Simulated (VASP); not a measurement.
These are PBE GGA, VASP's PBE PAW potentials (set 64) (plane waves; VASP 6.6.1) values and carry that method's errors.

Input for VASP

File POSCAR:
```
TiN
1
    0.0000000000     2.1243941029     2.1243941029
    2.1243941029     0.0000000000     2.1243941029
    2.1243941029     2.1243941029     0.0000000000
Ti N
1 1
Direct
  0.0000000000   0.0000000000   0.0000000000
  0.5000000000   0.5000000000   0.5000000000
```

KPOINTS:
```
Automatic mesh
0
Gamma
15 15 15
0 0 0
```

**INCAR**
```
! general
SYSTEM  = TiN
PREC    = Accurate
ENCUT   = 520
LREAL   = .False.
LASPH   = .True.

! electronic loop
EDIFF   = 1E-7
NELM    = 100
ALGO    = Normal
LMAXMIX = 4

! smearing
ISMEAR  = 1
SIGMA   = 0.1

! functional
GGA     = PE

! ions
ISIF    = 2

! output
LWAVE   = .False.
LCHARG  = .False.
```

POTCAR, in this order: Ti_sv N (PBE.64 set). Program: vasp_std.

What VASP printed:

File OUTCAR:
```
 ion  position               nearest neighbor table
   1  0.000  0.000  0.000-   2 2.12   2 2.12   2 2.12   2 2.12   2 2.12   2 2.12
   2  0.500  0.500  0.500-   1 2.12   1 2.12   1 2.12   1 2.12   1 2.12   1 2.12
  LATTYP: Found a face centered cubic cell.
 ALAT       =     4.2487882058
 Subroutine PRICEL returns:
 Original cell was already a primitive cell.
 Subroutine GETGRP returns: Found 48 space group operations
The static configuration has the point symmetry O_h .
The dynamic configuration has the point symmetry O_h .
 Subroutine INISYM returns: Found 48 space group operations
 Subroutine IBZKPT returns following result:
 Found    120 irreducible k-points:

 Following reciprocal coordinates:
            Coordinates               Weight
  0.000000  0.000000  0.000000      1.000000
  0.066667  0.000000  0.000000      8.000000
  0.133333  0.000000  0.000000      8.000000
  0.200000  0.000000  0.000000      8.000000
  0.266667  0.000000  0.000000      8.000000
  0.333333  0.000000  0.000000      8.000000
  0.400000  0.000000  0.000000      8.000000
  0.466667  0.000000  0.000000      8.000000
  0.066667  0.066667  0.000000      6.000000
  0.133333  0.066667  0.000000     24.000000
  0.200000  0.066667  0.000000     24.000000
  0.266667  0.066667  0.000000     24.000000
  0.333333  0.066667  0.000000     24.000000
  0.400000  0.066667  0.000000     24.000000
  0.466667  0.066667  0.000000     24.000000
 -0.466667  0.066667  0.000000     24.000000
 -0.400000  0.066667  0.000000     24.000000
 -0.333333  0.066667  0.000000     24.000000
 -0.266667  0.066667  0.000000     24.000000
 -0.200000  0.066667  0.000000     24.000000
 -0.133333  0.066667  0.000000     24.000000
 -0.066667  0.066667  0.000000     12.000000
  0.133333  0.133333  0.000000      6.000000
  0.200000  0.133333  0.000000     24.000000
...
```

**OSZICAR**
```
       N       E                     dE             d eps       ncg     rms          rms(c)
DAV:   1     0.144808127773E+03    0.14481E+03   -0.89627E+03  2888   0.167E+03
DAV:   2    -0.117192155870E+02   -0.15653E+03   -0.15003E+03  3004   0.422E+02
DAV:   3    -0.241443230054E+02   -0.12425E+02   -0.12155E+02  3508   0.118E+02
DAV:   4    -0.247933014321E+02   -0.64898E+00   -0.63905E+00  3948   0.256E+01
DAV:   5    -0.248158843966E+02   -0.22583E-01   -0.22550E-01  3712   0.408E+00    0.183E+01
DAV:   6    -0.199598975283E+02    0.48560E+01   -0.31925E+01  3544   0.713E+01    0.668E+00
DAV:   7    -0.196701530684E+02    0.28974E+00   -0.34348E+00  3480   0.236E+01    0.481E+00
DAV:   8    -0.197220549214E+02   -0.51902E-01   -0.10159E+00  3188   0.146E+01    0.330E+00
DAV:   9    -0.196427547194E+02    0.79300E-01   -0.20979E-01  3160   0.705E+00    0.111E+00
DAV:  10    -0.196385683760E+02    0.41863E-02   -0.73852E-02  3196   0.405E+00    0.535E-01
DAV:  11    -0.196370636563E+02    0.15047E-02   -0.73436E-03  3332   0.122E+00    0.131E-01
DAV:  12    -0.196369724267E+02    0.91230E-04   -0.92993E-04  3960   0.476E-01    0.358E-02
DAV:  13    -0.196369675109E+02    0.49158E-05   -0.11597E-04  3640   0.155E-01    0.132E-02
DAV:  14    -0.196369670678E+02    0.44315E-06   -0.63692E-06  3364   0.326E-02    0.221E-03
DAV:  15    -0.196369670476E+02    0.20178E-07   -0.61337E-07  3564   0.938E-03
   1 F= -.19636967E+02 E0= -.19637078E+02  d E =0.333518E-03
```

OUTCAR:
```
------------------------ aborting loop because EDIFF is reached ----------------------------------------
  FORCE on cell =-STRESS in cart. coord.  units (eV):
  Direction    XX          YY          ZZ          XY          YZ          ZX
  --------------------------------------------------------------------------------------
  Total        0.0079033      0.0079033      0.0079033      0.0000000      0.0000000      0.0000000
  in kB        0.6603637      0.6603637      0.6603637      0.0000000      0.0000000      0.0000000
  external PRESSURE =       0.6603637 kB  Pullay stress =       0.0000000 kB
  volume of cell :       19.17
      direct lattice vectors                 reciprocal lattice vectors
     0.000000000  2.124394103  2.124394103    -0.235361226  0.235361226  0.235361226
     2.124394103  0.000000000  2.124394103     0.235361226 -0.235361226  0.235361226
     2.124394103  2.124394103  0.000000000     0.235361226  0.235361226 -0.235361226
 POSITION                                       TOTAL-FORCE (eV/Angst)
 -----------------------------------------------------------------------------------
      0.00000      0.00000      0.00000         0.000000      0.000000      0.000000
      2.12439      2.12439      2.12439        -0.000000     -0.000000      0.000000
 -----------------------------------------------------------------------------------
    total drift:                                0.000000     -0.000000     -0.000000
  FREE ENERGIE OF THE ION-ELECTRON SYSTEM (eV)
  ---------------------------------------------------
  free  energy   TOTEN  =       -19.6369670476 eV

  energy  without entropy=      -19.6373005657  energy(sigma->0) =      -19.63707822
```
(Selected blocks of OUTCAR.)

The compound is TiN in the rock salt structure. It was relaxed first. The electron count is odd and the run is not spin-polarised, which forces a metal.
